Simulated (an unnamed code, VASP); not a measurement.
**YCrIn in two plane-wave programs**

Wanted: the spread between two codes on one cell, functional and k mesh. The cell is taken from a series of runs on this material, whose earlier steps may have relaxed, scaled, displaced or heated it; both programs get it as it stands.

Program: the unnamed code. Level of theory: plane waves, with VASP 6.6.1 beside it; PBEsol. Results are calculated unless marked as measured.

**1. The structure**

Symmetry: P-6m2, No. 187, hexagonal system. The conventional cell has a = 4.808 Å, b = 4.808 Å, c = 3.494 Å, α = 90.00°, β = 90.00°, γ = 120.00°. Nearest to In lie 3 Cr at 2.78 Å and 6 Y at 3.28 Å. Y has 6 In at 3.28 Å and 6 Cr at 3.28 Å and 2 Y at 3.49 Å nearest. Cr has 3 In at 2.78 Å and 6 Y at 3.28 Å nearest. Farther neighbours are not listed.

Coordinates:

```xyz
3
Lattice="4.8080 0.0000 0.0000 -2.4040 4.1639 0.0000 0.0000 0.0000 3.4940" Properties=species:S:1:pos:R:3 pbc="T T T"
In    2.4040    1.3880    1.7470
Y     0.0000    0.0000    0.0000
Cr    0.0000    2.7759    1.7470
```

**2. VASP: relaxation of cell and atoms, PBEsol**

The relaxed volume is the usual yardstick between codes: in a stiff, nearly cubic crystal its relative difference is about their pressure difference at one cell divided by the bulk modulus.

Lines of VASP's logs that name or quote its potential files are left out.

The input, INCAR:

```
SYSTEM = YCrIn
ALGO = Normal
EDIFF = 1E-6
EDIFFG = -0.015
ENCUT = 600
GGA = PS
IBRION = 2
ISIF = 3
ISMEAR = -1
ISPIN = 2
LASPH = .TRUE.
LCHARG = .FALSE.
LMAXMIX = 4
LORBIT = 11
LREAL = .FALSE.
LWAVE = .FALSE.
MAGMOM = 0 0 3
NELM = 150
NSW = 90
PREC = Accurate
SIGMA = 0.05
```

The input, POSCAR:

```
YCrIn
1.0
    4.8080000000      0.0000000000      0.0000000000
   -2.4040000000      4.1638501410      0.0000000000
    0.0000000000      0.0000000000      3.4940000000
In Y Cr
1 1 1
Direct
    0.6666666670      0.3333333330      0.5000000000
    0.0000000000      0.0000000000      0.0000000000
    0.3333333330      0.6666666670      0.5000000000
```

The input, KPOINTS:

```
k-points
0
G
  7 7 8
  0 0 0
```

PAW data sets: In_d, Y_sv and Cr_pv (PBE family, release 64).

Run with:

```
> mpirun -np 1 vasp_std > vasp.out
```

Numbers of over 12 decimals in the logs are rounded to 6 here.

The log of the run:

```text
[banner, memory and clock lines left out]
POSCAR found type information on POSCAR InY Cr
 POSCAR found :  3 types and       3 ions
|                                                                             |
|                                                                             |
|     You enforced a specific xc type in the INCAR file but a different       |
|     [... a line on the potential file left out ...]
|     I HOPE YOU KNOW WHAT YOU ARE DOING!                                     |
|                                                                             |

 LDA part: xc-table for (Slater+PW92), standard interpolation
 POSCAR, INCAR and KPOINTS ok, starting setup
 FFT: planning ... GRIDC
 FFT: planning ... GRID_SOFT
 FFT: planning ... GRID
 WAVECAR not read
 entering main loop
N       E                     dE             d eps       ncg     rms          rms(c)
DAV:   1     0.351503905923E+03    0.35150E+03   -0.20215E+04  3840   0.197E+03
DAV:   2     0.126799756776E+01   -0.35024E+03   -0.34358E+03  3928   0.491E+02
DAV:   3    -0.202545073297E+02   -0.21523E+02   -0.21077E+02  4792   0.128E+02
DAV:   4    -0.213973144537E+02   -0.11428E+01   -0.11368E+01  6360   0.249E+01
DAV:   5    -0.214177847459E+02   -0.20470E-01   -0.20464E-01  4888   0.276E+00    0.343E+01
DAV:   6    -0.261729706378E+02   -0.47552E+01   -0.53859E+01  4696   0.384E+01    0.284E+01
DAV:   7    -0.205180532782E+02    0.56549E+01   -0.71078E+01  4792   0.428E+01    0.210E+01
DAV:   8    -0.193997079791E+02    0.11183E+01   -0.61627E+00  4456   0.132E+01    0.101E+01
DAV:   9    -0.195966024387E+02   -0.19689E+00   -0.35228E-01  5896   0.282E+00    0.728E+00
DAV:  10    -0.197754758481E+02   -0.17887E+00   -0.21292E-01  4816   0.210E+00    0.376E+00
DAV:  11    -0.198233012588E+02   -0.47825E-01   -0.74487E-02  4928   0.145E+00    0.157E+00
DAV:  12    -0.198332667432E+02   -0.99655E-02   -0.19517E-02  5400   0.768E-01    0.563E-01
DAV:  13    -0.198329819867E+02    0.28476E-03   -0.26897E-03  5152   0.296E-01    0.295E-01
DAV:  14    -0.198330847726E+02   -0.10279E-03   -0.98882E-04  5384   0.183E-01    0.207E-01
DAV:  15    -0.198330865854E+02   -0.18129E-05   -0.39559E-04  4912   0.110E-01    0.792E-02
DAV:  16    -0.198330973586E+02   -0.10773E-04   -0.79394E-05  4560   0.425E-02    0.291E-02
DAV:  17    -0.198330980418E+02   -0.68313E-06   -0.83627E-06  4760   0.166E-02
   1 F= -.19833098E+02 E0= -.19822342E+02  d E =-.198331E+02  mag=     4.0621
[...]
2 F= -.19843825E+02 E0= -.19832429E+02  d E =-.107274E-01  mag=     3.9646
[...]
3 F= -.19844066E+02 E0= -.19832728E+02  d E =-.109679E-01  mag=     3.9785
[...]
4 F= -.19845949E+02 E0= -.19834794E+02  d E =-.188337E-02  mag=     3.9735
[...]
5 F= -.19846671E+02 E0= -.19835681E+02  d E =-.260458E-02  mag=     3.9713
       N       E                     dE             d eps       ncg     rms          rms(c)
DAV:   1    -0.198474233323E+02   -0.75334E-03   -0.25660E-02  4016   0.130E+00    0.197E-01
DAV:   2    -0.198472141170E+02    0.20922E-03   -0.40962E-03  4960   0.495E-01    0.280E-01
DAV:   3    -0.198468157373E+02    0.39838E-03   -0.17479E-03  4768   0.283E-01    0.795E-02
DAV:   4    -0.198467209888E+02    0.94748E-04   -0.29544E-04  5448   0.116E-01    0.495E-02
DAV:   5    -0.198467143093E+02    0.66795E-05   -0.43501E-05  5384   0.442E-02    0.238E-02
DAV:   6    -0.198467144303E+02   -0.12103E-06   -0.26804E-06  3888   0.118E-02
   6 F= -.19846714E+02 E0= -.19835776E+02  d E =-.264849E-02  mag=     3.9709
[... lines that VASP prints between these steps are left out, but for these:]
 ZBRENT: extrapolating
 reached required accuracy - stopping structural energy minimisation
```

Parts of OUTCAR (step 2):

```text
 ion  position               nearest neighbor table
   1  0.667  0.333  0.500-   3 2.78   3 2.78   3 2.78   2 3.28   2 3.28   2 3.28   2 3.28   2 3.28
                             2 3.28
   2  0.000  0.000  0.000-   1 3.28   3 3.28   1 3.28   3 3.28   3 3.28   3 3.28   1 3.28   1 3.28
                             1 3.28   1 3.28   3 3.28   3 3.28
   3  0.333  0.667  0.500-   1 2.78   1 2.78   1 2.78   2 3.28   2 3.28   2 3.28   2 3.28   2 3.28
                             2 3.28

The overall configuration has the point symmetry D_3h.

----------------------------------------------------------------------------------------

  volume of cell :      69.9492

  direct lattice vectors                    reciprocal lattice vectors
     4.808000000  0.000000000  0.000000000     0.207986689  0.120081171  0.000000000
    -2.404000000  4.163850141  0.000000000     0.000000000  0.240162342  0.000000000
     0.000000000  0.000000000  3.494000000     0.000000000  0.000000000  0.286204923

 Following reciprocal coordinates:
            Coordinates               Weight
  0.000000  0.000000  0.000000      1.000000
  0.142857  0.000000  0.000000      6.000000
  0.285714  0.000000  0.000000      6.000000
  0.428571  0.000000  0.000000      6.000000
  0.142857  0.142857  0.000000      6.000000
  0.285714  0.142857  0.000000     12.000000
  0.428571  0.142857  0.000000      6.000000
  0.285714  0.285714  0.000000      6.000000
[...]
5     -16.3370      1.00000
      6     -16.3146      1.00000
      7     -16.3146      1.00000
      8      -7.8610      1.00000
      9      -7.8247      1.00000
     10      -7.8247      1.00000
     11      -7.7701      1.00000
     12      -7.7701      1.00000
     13      -0.6669      1.00000
     14       4.9892      1.00000
     15       4.9892      1.00000
     16       5.2591      1.00000
     17       6.7059      0.00001
     18       6.7059      0.00001
     19       8.0309      0.00000
     20       8.2194      0.00000
     21       8.2194      0.00000
     22       9.1422      0.00000
     23       9.7979      0.00000
     24       9.7979      0.00000

 k-point    18 :       0.1429    0.0000    0.2500
  band No.  band energies     occupation
      1     -36.2698      1.00000
      2     -34.4055      1.00000
      3     -34.3523      1.00000
      4     -34.3523      1.00000
      5     -16.3364      1.00000
      6     -16.3192      1.00000
      7     -16.3158      1.00000
      8      -7.8594      1.00000
      9      -7.8245      1.00000
     10      -7.8240      1.00000
     11      -7.7729      1.00000
     12      -7.7692      1.00000
     13      -0.5117      1.00000
     14       4.6232      1.00000
     15       5.0757      1.00000
     16       5.3705      1.00000
     17       6.4412      0.00137
     18       6.7532      0.00000
     19       7.8951      0.00000
     20       8.0878      0.00000
     21       8.2926      0.00000
     22       9.3260      0.00000
     23       9.7652      0.00000
     24       9.8759      0.00000

 k-point    19 :       0.2857    0.0000    0.2500
  band No.  band energies     occupation
      1     -36.2695      1.00000
      2     -34.4057      1.00000
      3     -34.3523      1.00000
      4     -34.3523      1.00000
      5     -16.3356      1.00000
      6     -16.3292      1.00000
      7     -16.3184      1.00000
      8      -7.8553      1.00000
      9      -7.8247      1.00000
     10      -7.8222      1.00000
     11      -7.7792      1.00000
     12      -7.7675      1.00000
     13      -0.1037      1.00000
     14       3.8428      1.00000
     15       5.2831      1.00000
     16       5.6545      0.99989
     17       6.0733      0.68286
     18       6.9034      0.00000
     19       7.6328      0.00000
     20       7.7828      0.00000
     21       8.3979      0.00000
     22       9.2998      0.00000
     23       9.6207      0.00000
     24       9.7724      0.00000

 k-point    20 :       0.4286    0.0000    0.2500
  band No.  band energies     occupation
      1     -36.2693      1.00000
      2     -34.4059      1.00000
      3     -34.3523      1.00000
      4     -34.3522      1.00000
      5     -16.3392      1.00000
      6     -16.3328      1.00000
      7     -16.3205      1.00000
      8      -7.8513      1.00000
      9      -7.8256      1.00000
     10      -7.8205      1.00000
     11      -7.7841      1.00000
     12      -7.7663      1.00000
     13       0.3299      1.00000
     14       3.1703      1.00000
     15       5.4657      1.00000
     16       5.8459      0.99510
     17       6.0777      0.66338
     18       7.1376      0.00000
     19       7.2757      0.00000
     20       7.4663      0.00000
     21       8.4129      0.00000
     22       8.9884      0.00000
     23       9.4164      0.00000
     24       9.5567      0.00000

 [... further k-points ...]

------------------------ aborting loop because EDIFF is reached ----------------------------------------

  FORCE on cell =-STRESS in cart. coord.  units (eV):
  Direction    XX          YY          ZZ          XY          YZ          ZX
  --------------------------------------------------------------------------------------
  augment   261.28165   261.28164   262.20260    -0.00001    -0.00000     0.00000
  -------------------------------------------------------------------------------------
  Total        0.0109292      0.0109292     -0.0192511      0.0000000      0.0000000      0.0000000
  in kB        0.2586504      0.2586504     -0.4555963      0.0000000      0.0000000      0.0000000
  external PRESSURE =       0.0205682 kB  Pullay stress =       0.0000000 kB

 VOLUME and BASIS-vectors are now :
 -----------------------------------------------------------------------------
  energy-cutoff  :      600.00
  volume of cell :       67.70
      direct lattice vectors                 reciprocal lattice vectors
     4.788325521  0.000000000  0.000000000     0.208841274  0.120574566 -0.000000000
    -2.394162761  4.146811543  0.000000000     0.000000000  0.241149131  0.000000000
     0.000000000 -0.000000000  3.409484513     0.000000000 -0.000000000  0.293299470

 POSITION                                       TOTAL-FORCE (eV/Angst)
 -----------------------------------------------------------------------------------
      2.39416      1.38227      1.70474         0.000000      0.000000      0.000000
      2.39416      4.14681      0.00000        -0.000000      0.000000      0.000000
     -0.00000      2.76454      1.70474         0.000000     -0.000000      0.000000
 -----------------------------------------------------------------------------------
    total drift:                                0.000000     -0.000000      0.000000

  FREE ENERGIE OF THE ION-ELECTRON SYSTEM (eV)
  ---------------------------------------------------
  free  energy   TOTEN  =       -19.8467144303 eV

  energy  without entropy=      -19.8248367314  energy(sigma->0) =      -19.83577558

 reached required accuracy - stopping structural energy minimisation

 total charge
# of ion       s       p       d       f       tot
--------------------------------------------------
    1        0.909   0.869   9.829   0.000  11.606
    2        2.215   6.333   0.982   0.022   9.551
    3        0.307   6.196   4.058   0.000  10.562
--------------------------------------------------
tot          3.431  13.398  14.868   0.022  31.719

 magnetization (x)
# of ion       s       p       d       f       tot
--------------------------------------------------
    1       -0.016  -0.057   0.019   0.000  -0.053
    2       -0.010   0.023  -0.008   0.006   0.012
    3        0.039   0.070   3.421   0.000   3.530
--------------------------------------------------
tot          0.013   0.036   3.432   0.006   3.488

[... 4 further parts left out ...]
```

(Part 1 of 2 ends here.)

[Lines on the potential files, build, host, timing and source positions are cut from VASP's logs without a mark.]

[Logs are printed without paths, hosts, clocks, repeated set-up lines and the standing remarks that a program may print on its own settings, such as how far it seeks lower states.]

[Hosts, paths, dates, database ids (printed as entryN), source tags and the programs' standing remarks are cut or masked in the printed files.]

[VASP runs that did not converge can be left out without a line of their own.]
